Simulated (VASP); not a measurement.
Input of a VASP 6.6.1 run:

INCAR

```
PREC = Accurate
ENCUT = 520
EDIFF = 1E-7
ISMEAR = -1
SIGMA = 0.05
LREAL = False
LASPH = True
NELM = 100
ALGO = Normal
ISIF = 2
LWAVE = False
LCHARG = False
GGA = PE
NBANDS = 20
```

Contents of KPOINTS:

```
regular mesh
0
Gamma
  9 9 7
```

Contents of POSCAR:

```
ZrReF
1.0
    3.5301645500      0.0000000000      0.0000000000
   -1.7650822800      3.0572121800      0.0000000000
    0.0000000000      0.0000000000      3.8773875700
Zr Re F
1 1 1
Direct
    0.6666666700      0.3333333300      0.5000000000
    0.0000000000      0.0000000000      0.0000000000
    0.3333333300      0.6666666700      0.0000000000
```

Potentials or basis: VASP PAW PBE potentials, release 64 (Zr_sv, Re, F).

Run with:

```console
$ cat potpaw_PBE.64/Zr_sv/POTCAR potpaw_PBE.64/Re/POTCAR potpaw_PBE.64/F/POTCAR > POTCAR
$ mpirun -np 1 vasp_std > vasp.out
```

Predict the pressure.

36.9 GPa.

Predict the band gap on the k mesh.

none (metal or under the smearing width).

Stress tensor (GPa, compression positive):
```
43.00  0.00  0.00
 0.00 43.00  0.00
 0.00  0.00 24.56
```

Caveat: the pressure on the cell as given is tens of GPa. Spin-orbit coupling is left out, which matters for the levels of Re.

Run time: the PBE single point behind this (3 atoms in its input) took 38 s of wall time on one MPI rank of Intel Xeon 6975P-C (Granite Rapids). The host was shared, so the time is rough.
